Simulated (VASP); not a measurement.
Calculation: LDA (Ceperley-Alder, Perdew-Zunger), VASP's LDA PAW potentials (set 64) (plane waves; VASP).

The input files of a VASP run:

**KPOINTS**
```
K-points
0
gamma
  8 8 5
0 0 0
```

### INCAR
```
ALGO = Normal
EDIFF = 1E-7
ENCUT = 400
ISIF = 2
ISMEAR = -5
LASPH = T
LCHARG = T
LEFG = T
LMAXMIX = 4
LORBIT = 11
LREAL = F
LWAVE = F
NEDOS = 601
NELM = 100
PREC = Accurate
SYSTEM = SnS2
```

POSCAR:
```
SnS2
1
    1.8155862773    -3.1446879496     0.0000000000
    1.8155862773     3.1446879496    -0.0000000000
    0.0000000000     0.0000000000     5.7099782811
Sn S
1 2
Direct
  0.0000000000   1.0000000000   0.0000000000
  0.3333330000   0.6666670000   0.2570227284
  0.6666670000   0.3333330000   0.7429772716
```

POTCAR, in this order: Sn_d S (LDA.64 set). Program: vasp_std.

The resulting files:

**OSZICAR**
```
       N       E                     dE             d eps       ncg     rms          rms(c)
DAV:   1     0.179518206316E+03    0.17952E+03   -0.11054E+04  1374   0.157E+03
DAV:   2     0.303530740739E+01   -0.17648E+03   -0.17384E+03  1530   0.371E+02
DAV:   3    -0.150778578265E+02   -0.18113E+02   -0.17910E+02  1730   0.116E+02
DAV:   4    -0.155783696349E+02   -0.50051E+00   -0.49994E+00  1749   0.204E+01
DAV:   5    -0.155917076690E+02   -0.13338E-01   -0.13337E-01  2091   0.327E+00    0.890E+00
DAV:   6    -0.151220931356E+02    0.46961E+00   -0.10966E+00  2071   0.121E+01    0.626E+00
DAV:   7    -0.150767707485E+02    0.45322E-01   -0.27096E-01  1770   0.359E+00    0.176E+00
DAV:   8    -0.150721428045E+02    0.46279E-02   -0.25513E-02  1803   0.170E+00    0.606E-01
DAV:   9    -0.150717559766E+02    0.38683E-03   -0.18465E-03  1642   0.350E-01    0.139E-01
DAV:  10    -0.150717477785E+02    0.81982E-05   -0.30362E-04  1923   0.135E-01    0.712E-02
DAV:  11    -0.150717481965E+02   -0.41799E-06   -0.28403E-05  1619   0.357E-02    0.118E-02
DAV:  12    -0.150717477768E+02    0.41969E-06   -0.20968E-06  1917   0.116E-02    0.976E-03
DAV:  13    -0.150717478786E+02   -0.10183E-06   -0.57335E-07  1693   0.773E-03    0.161E-03
DAV:  14    -0.150717478756E+02    0.29854E-08   -0.60898E-08  1042   0.185E-03
   1 F= -.15071748E+02 E0= -.15071748E+02  d E =0.000000E+00
```

OUTCAR:
```
------------------------ aborting loop because EDIFF is reached ----------------------------------------
  FORCE on cell =-STRESS in cart. coord.  units (eV):
  Direction    XX          YY          ZZ          XY          YZ          ZX
  --------------------------------------------------------------------------------------
  Total       -0.0081812     -0.0081812     -0.0391256      0.0000000      0.0000000      0.0000000
  in kB       -0.2010340     -0.2010340     -0.9614198      0.0000000      0.0000000      0.0000000
  external PRESSURE =      -0.4544959 kB  Pullay stress =       0.0000000 kB
  volume of cell :       65.20
      direct lattice vectors                 reciprocal lattice vectors
     1.815586277 -3.144687950  0.000000000     0.275393137 -0.158998288  0.000000000
     1.815586277  3.144687950  0.000000000     0.275393137  0.158998288  0.000000000
     0.000000000  0.000000000  5.709978281     0.000000000  0.000000000  0.175132015
  FREE ENERGIE OF THE ION-ELECTRON SYSTEM (eV)
  ---------------------------------------------------
  free  energy   TOTEN  =       -15.0717478756 eV

  energy  without entropy=      -15.0717478756  energy(sigma->0) =      -15.07174788

 total charge

# of ion       s       p       d       tot
------------------------------------------
    1        1.041   1.088  10.152  12.281
    2        1.367   2.322   0.000   3.688
    3        1.367   2.322   0.000   3.688
--------------------------------------------------
tot          3.774   5.731  10.152  19.657

 Electric field gradients after diagonalization (V/A^2)
 (convention: |V_zz| > |V_xx| > |V_yy|)
----------------------------------------------------------------------
 ion       V_xx      V_yy      V_zz     asymmetry (V_yy - V_xx)/ V_zz
----------------------------------------------------------------------
   1      -6.210    -6.203    12.414       0.001
   2      21.349    21.348   -42.697       0.000
   3      21.349    21.348   -42.697       0.000
```
(Selected blocks of OUTCAR.)

The compound is SnS2 in the 1T layered structure. It was relaxed first.
